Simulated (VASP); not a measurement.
OSZICAR of a VASP run on TiCo (CsCl type):

OSZICAR:
```
       N       E                     dE             d eps       ncg     rms          rms(c)
DAV:   1     0.134425774404E+03    0.13443E+03   -0.89592E+03  6056   0.154E+03
DAV:   2    -0.977718500601E+01   -0.14420E+03   -0.14178E+03  6186   0.376E+02
DAV:   3    -0.175811129751E+02   -0.78039E+01   -0.77474E+01  9370   0.976E+01
DAV:   4    -0.178146471035E+02   -0.23353E+00   -0.23294E+00  7410   0.141E+01
DAV:   5    -0.178233349920E+02   -0.86879E-02   -0.86871E-02  8948   0.248E+00    0.119E+01
DAV:   6    -0.154979547954E+02    0.23254E+01   -0.12685E+01  8408   0.523E+01    0.434E+00
DAV:   7    -0.190091204776E+02   -0.35112E+01   -0.29173E+01 10758   0.454E+01    0.273E+01
DAV:   8    -0.153280656915E+02    0.36811E+01   -0.20826E+01  9630   0.403E+01    0.190E+00
DAV:   9    -0.153620019932E+02   -0.33936E-01   -0.24793E-01  7192   0.437E+00    0.185E+00
DAV:  10    -0.153486006535E+02    0.13401E-01   -0.64642E-02  9556   0.310E+00    0.622E-01
DAV:  11    -0.153457007111E+02    0.28999E-02   -0.87673E-03  8234   0.969E-01    0.343E-01
DAV:  12    -0.153450146193E+02    0.68609E-03   -0.20938E-03  9452   0.364E-01    0.105E-01
DAV:  13    -0.153449133529E+02    0.10127E-03   -0.25886E-04  8356   0.128E-01    0.427E-02
DAV:  14    -0.153449008776E+02    0.12475E-04   -0.13409E-04  8924   0.102E-01    0.130E-02
DAV:  15    -0.153449004728E+02    0.40481E-06   -0.92125E-06  8206   0.360E-02
   1 F= -.15344900E+02 E0= -.15343079E+02  d E =-.364199E-02
```

Question: Which electronic solver shows in the log?

Answer: It is blocked Davidson (ALGO = Normal, or the opening steps of other solvers). The INCAR had ALGO = Normal.

Question: How was spin treated?

Answer: Without spin polarisation: there is no mag entry.

Question: Can the final energy be trusted as converged?

Answer: Self-consistency was reached. It stopped with EDIFF = 1E-6, NELM = 100 (PBE GGA, plane waves, VASP's PBE PAW potentials (set 64)). The cell is charged, with a uniform compensating background.

The compound is TiCo in the CsCl type structure. The cell is slightly strained from cubic to orthorhombic and was not relaxed at this level, and atoms are displaced from their ideal sites. The run is one of a series of settings (ISMEAR = 0, NELECT = 21.02, SIGMA = 0.05 against the base run), some of them coarse on purpose. The run is not spin-polarised, so no magnetic state was tried. The electron count, 21.02, is fractional, so some bands must be partly filled.
